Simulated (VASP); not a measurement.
All values below come from PBE GGA, VASP's PBE PAW potentials (set 64) (plane waves; VASP).

VASP input:

**KPOINTS**
```
Automatic
0
gamma
  5 5 5
```

INCAR:
```
# general
SYSTEM =HgSe
PREC   =Accurate
ENCUT  =300
LREAL  =F
LASPH  =T

# electronic loop
EDIFF  =1E-6
NELM   =100
ALGO   =Normal
LMAXMIX=6

# smearing
ISMEAR =-1
SIGMA  =0.02

# functional
GGA    =PE

# ions
ISIF   =2

# output
LWAVE  =F
LCHARG =F
```

**POSCAR**
```
HgSe
1.0
  0.0000000000   2.9910560000   2.9910560000
  2.9910560000   0.0000000000   2.9910560000
  2.9910560000   2.9910560000   0.0000000000
Hg Se
1 1
Cartesian
  0.0000000000   0.0000000000   0.0000000000
  1.4955280000   1.4955280000   1.4955280000
```

POTCAR, in this order: Hg Se (PBE.64 set). Program: vasp_std.

Gaps are read on the run's mesh, which can miss a band edge. Unless said otherwise, spin-orbit coupling is left out, though it shifts the bands of the heavy elements here.

Q: Estimate the energy per atom (σ→0), pressure, band gap (on the k-mesh).

A: 
| Property | Value |
|---|---|
| energy per atom (σ→0) | -1936 meV/atom |
| band gap (on the k-mesh) | none (metal, semimetal or under 0.01 eV) |
| pressure | 8.36 GPa |

**OSZICAR**
```
...
DAV:   7    -0.387429365088E+01    0.14662E-01   -0.15802E-01   285   0.332E+00    0.285E+00
DAV:   8    -0.387298007938E+01    0.13136E-02   -0.21743E-02   260   0.215E+00    0.265E-01
DAV:   9    -0.387278403868E+01    0.19604E-03   -0.24302E-03   275   0.783E-01    0.123E-01
DAV:  10    -0.387278794885E+01   -0.39102E-05   -0.19835E-04   275   0.210E-01    0.325E-02
DAV:  11    -0.387280307943E+01   -0.15131E-04   -0.45136E-05   270   0.735E-02    0.137E-02
DAV:  12    -0.387280167971E+01    0.13997E-05   -0.12105E-05   290   0.564E-02    0.509E-03
DAV:  13    -0.387280189689E+01   -0.21718E-06   -0.11957E-06   193   0.108E-02
   1 F= -.38728019E+01 E0= -.38724964E+01  d E =-.611054E-03
```

The structure is a typed HgSe crystal (F-43m). The cell was not relaxed at this level. The k-mesh is coarse (spacing up to 0.36 per Å, 2π included), so the numbers may not be converged in it. The run is one of a series of settings (KPOINTS 5×5×5 Γ-centred mesh against the base run), some of them coarse on purpose.
